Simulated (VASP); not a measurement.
Here is the system:

```
ZrO2
1.0
    0.00000     2.53368     2.53368
    2.53368     0.00000     2.53368
    2.53368     2.53368     0.00000
Zr O
1 2
Direct
  0.00000   0.00000   0.00000
  0.25000   0.25000   0.25000
  0.75000   0.75000   0.75000
```

Level of theory: PBEsol GGA, VASP's PBE PAW potentials (set 64) (plane waves; VASP 6.6.1). Settings: 600 eV cut-off, 10×10×10 Γ-centred mesh, Gaussian smearing of 0.050 eV, potentials Zr_sv O.

Each row applies one change to this cell, which was relaxed at other settings and keeps the small stress of the first row; at a fixed cut-off the stress holds a Pulay part, so it need not integrate to ΔE exactly. Stress is in GPa, positive when the cell is compressed; gaps are those on the k-mesh, and 0.00 means metallic.

```json
[
 {"change": "none", "ΔE (meV/atom)": "0.0", "σxx": "-0.24", "σyy": "-0.24", "σzz": "-0.24", "largest shear component, with its sign (GPa)": "0.00", "largest force (eV/Å)": "0.000", "gap (eV)": "3.32"},
 {"change": "shear strain γ_xy = +0.5 % with the ions relaxed", "ΔE (meV/atom)": "0.0", "σxx": "-0.24", "σyy": "-0.24", "σzz": "-0.24", "largest shear component, with its sign (GPa)": "-0.35", "largest force (eV/Å)": "0.003", "gap (eV)": "3.32"},
 {"change": "shear strain γ_xy = -0.5 % with the ions relaxed", "ΔE (meV/atom)": "0.0", "σxx": "-0.24", "σyy": "-0.24", "σzz": "-0.24", "largest shear component, with its sign (GPa)": "0.35", "largest force (eV/Å)": "0.003", "gap (eV)": "3.32"},
 {"change": "shear strain γ_xy = +1.0 % with the ions relaxed", "ΔE (meV/atom)": "0.2", "σxx": "-0.23", "σyy": "-0.23", "σzz": "-0.23", "largest shear component, with its sign (GPa)": "-0.68", "largest force (eV/Å)": "0.000", "gap (eV)": "3.32"},
 {"change": "shear strain γ_xy = -1.0 % with the ions relaxed", "ΔE (meV/atom)": "0.2", "σxx": "-0.23", "σyy": "-0.23", "σzz": "-0.23", "largest shear component, with its sign (GPa)": "0.68", "largest force (eV/Å)": "0.000", "gap (eV)": "3.32"},
 {"change": "shear strain γ_xy = +1.5 % with the ions relaxed", "ΔE (meV/atom)": "0.5", "σxx": "-0.21", "σyy": "-0.21", "σzz": "-0.22", "largest shear component, with its sign (GPa)": "-1.02", "largest force (eV/Å)": "0.001", "gap (eV)": "3.32"},
 {"change": "shear strain γ_xy = -1.5 % with the ions relaxed", "ΔE (meV/atom)": "0.5", "σxx": "-0.21", "σyy": "-0.21", "σzz": "-0.22", "largest shear component, with its sign (GPa)": "1.02", "largest force (eV/Å)": "0.001", "gap (eV)": "3.32"},
 {"change": "shear strain γ_xy = +2.0 % with the ions relaxed", "ΔE (meV/atom)": "0.9", "σxx": "-0.18", "σyy": "-0.18", "σzz": "-0.20", "largest shear component, with its sign (GPa)": "-1.36", "largest force (eV/Å)": "0.001", "gap (eV)": "3.32"},
 {"change": "shear strain γ_xy = -2.0 % with the ions relaxed", "ΔE (meV/atom)": "0.9", "σxx": "-0.18", "σyy": "-0.18", "σzz": "-0.20", "largest shear component, with its sign (GPa)": "1.36", "largest force (eV/Å)": "0.001", "gap (eV)": "3.32"},
 {"change": "shear strain γ_xy = +2.5 % with the ions relaxed", "ΔE (meV/atom)": "1.4", "σxx": "-0.15", "σyy": "-0.15", "σzz": "-0.18", "largest shear component, with its sign (GPa)": "-1.70", "largest force (eV/Å)": "0.000", "gap (eV)": "3.32"},
 {"change": "shear strain γ_xy = -2.5 % with the ions relaxed", "ΔE (meV/atom)": "1.4", "σxx": "-0.15", "σyy": "-0.15", "σzz": "-0.18", "largest shear component, with its sign (GPa)": "1.70", "largest force (eV/Å)": "0.000", "gap (eV)": "3.32"},
 {"change": "shear strain γ_xy = +3.0 % with the ions relaxed", "ΔE (meV/atom)": "2.0", "σxx": "-0.11", "σyy": "-0.11", "σzz": "-0.15", "largest shear component, with its sign (GPa)": "-2.05", "largest force (eV/Å)": "0.000", "gap (eV)": "3.31"},
 {"change": "shear strain γ_xy = -3.0 % with the ions relaxed", "ΔE (meV/atom)": "2.0", "σxx": "-0.10", "σyy": "-0.10", "σzz": "-0.15", "largest shear component, with its sign (GPa)": "2.05", "largest force (eV/Å)": "0.000", "gap (eV)": "3.31"}
]
```

Failed runs are left out, and for metals the shear rows, which the mesh's noise covers.

The compound is ZrO2 in the fluorite structure, the high-temperature cubic form, which is unstable at 0 K; the monoclinic form is the stable one.
